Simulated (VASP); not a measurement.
All values below come from PBEsol GGA, VASP's PBE PAW potentials (set 64) (plane waves; VASP).

The input files of a VASP run:

**KPOINTS**
```
k-points along high-symmetry lines
10
Line-mode
Reciprocal
  0.000000   0.000000   0.000000 ! GAMMA
  0.500000   0.000000   0.000000 ! M

  0.500000   0.000000   0.000000 ! M
  0.333333   0.333333   0.000000 ! K

  0.333333   0.333333   0.000000 ! K
  0.000000   0.000000   0.000000 ! GAMMA

  0.000000   0.000000   0.000000 ! GAMMA
  0.000000   0.000000   0.500000 ! A

  0.000000   0.000000   0.500000 ! A
  0.500000   0.000000   0.500000 ! L

  0.500000   0.000000   0.500000 ! L
  0.333333   0.333333   0.500000 ! H

  0.333333   0.333333   0.500000 ! H
  0.000000   0.000000   0.500000 ! A

  0.500000   0.000000   0.500000 ! L
  0.500000   0.000000   0.000000 ! M

  0.333333   0.333333   0.500000 ! H
  0.333333   0.333333   0.000000 ! K
```

**POSCAR**
```
MgSe
1
    4.2174349283     0.0000000000     0.0000000000
   -2.1087174641     3.6524055261     0.0000000000
    0.0000000000     0.0000000000     6.7965927673
Mg Se
2 2
Direct
  0.6666670000   0.3333330000   0.4982070978
  0.3333330000   0.6666670000   0.9982070978
  0.6666670000   0.3333330000   0.8767929022
  0.3333330000   0.6666670000   0.3767929022
```

INCAR:
```
LWAVE = .FALSE.
ALGO = Normal
EDIFF = 1E-7
LMAXMIX = 4   ! l cut-off of mixed one-centre charges
ISMEAR = 0   ! Gaussian
GGA = PS
LASPH = .TRUE.
NELM = 100
LCHARG = .FALSE.
SIGMA = 0.05   ! width (eV)
SYSTEM = MgSe
ICHARG = 11   ! fixed density
PREC = Accurate
LORBIT = 11   ! lm-projected
ENCUT = 400   ! plane-wave cut-off (eV)
LREAL = .FALSE.   ! projection in real space or not
```

POTCAR, in this order: Mg Se (PBE.64 set). Program: vasp_std. Read from the step before: CHGCAR.

The run wrote:

OSZICAR:
```
       N       E                     dE             d eps       ncg     rms          rms(c)
DAV:   1     0.551586881529E+02    0.55159E+02   -0.50850E+03  2160   0.855E+02
DAV:   2    -0.106693101000E+02   -0.65828E+02   -0.60823E+02  3124   0.139E+02
DAV:   3    -0.154203141864E+02   -0.47510E+01   -0.47308E+01  2696   0.427E+01
DAV:   4    -0.154754881407E+02   -0.55174E-01   -0.55151E-01  2552   0.554E+00
DAV:   5    -0.154761955588E+02   -0.70742E-03   -0.70739E-03  2644   0.643E-01
DAV:   6    -0.154762111147E+02   -0.15556E-04   -0.15554E-04  2564   0.973E-02
DAV:   7    -0.154762115447E+02   -0.42993E-06   -0.42992E-06  2656   0.157E-02
DAV:   8    -0.154762115568E+02   -0.12180E-07   -0.12179E-07  2020   0.274E-03
   1 F= -.15476212E+02 E0= -.15476212E+02  d E =-.155912E-11
```

File OUTCAR:
```
 val. band max:        0.6739353180   @ k =   0.0000   0.0000   0.0000

 cond. band min:       3.2084328488   @ k =   0.0000   0.0000   0.0000



 k-point     1 :       0.0000    0.0000    0.0000
  band No.  band energies     occupation
      1     -11.0394      2.00000
      2     -10.4458      2.00000
      3      -2.6420      2.00000
      4       0.1552      2.00000
      5       0.1553      2.00000
      6       0.6042      2.00000
      7       0.6042      2.00000
      8       0.6739      2.00000
      9       3.2084      0.00000
     10       4.5013      0.00000
     11       7.4001      0.00000
     12       7.4001      0.00000

 k-point     2 :       0.0556    0.0000    0.0000
  band No.  band energies     occupation
      1     -11.0263      2.00000
      2     -10.4390      2.00000
      3      -2.6187      2.00000
      4       0.0377      2.00000
      5       0.1253      2.00000
      6       0.4529      2.00000
      7       0.5961      2.00000
      8       0.6619      2.00000
      9       3.3791      0.00000
     10       4.6358      0.00000
     11       7.2856      0.00000
     12       7.4646      0.00000

 k-point     3 :       0.1111    0.0000    0.0000
  band No.  band energies     occupation
      1     -10.9877      2.00000
      2     -10.4195      2.00000
      3      -2.5495      2.00000
      4      -0.2726      2.00000
      5       0.0443      2.00000
      6       0.0998      2.00000
      7       0.5696      2.00000
      8       0.6225      2.00000
      9       3.7871      0.00000
     10       4.9735      0.00000
     11       7.0454      0.00000
     12       7.6429      0.00000

 k-point     4 :       0.1667    0.0000    0.0000
  band No.  band energies     occupation
      1     -10.9263      2.00000
      2     -10.3904      2.00000
      3      -2.4375      2.00000
      4      -0.6870      2.00000
      5      -0.3178      2.00000
      6      -0.0684      2.00000
      7       0.5233      2.00000
...
```

The density is held fixed in this step, so its total energy and stress have no physical meaning.

The structure comes from a computed database's MgSe entry (P6_3mc); how it stands against other phases isn't given here. It was relaxed first.
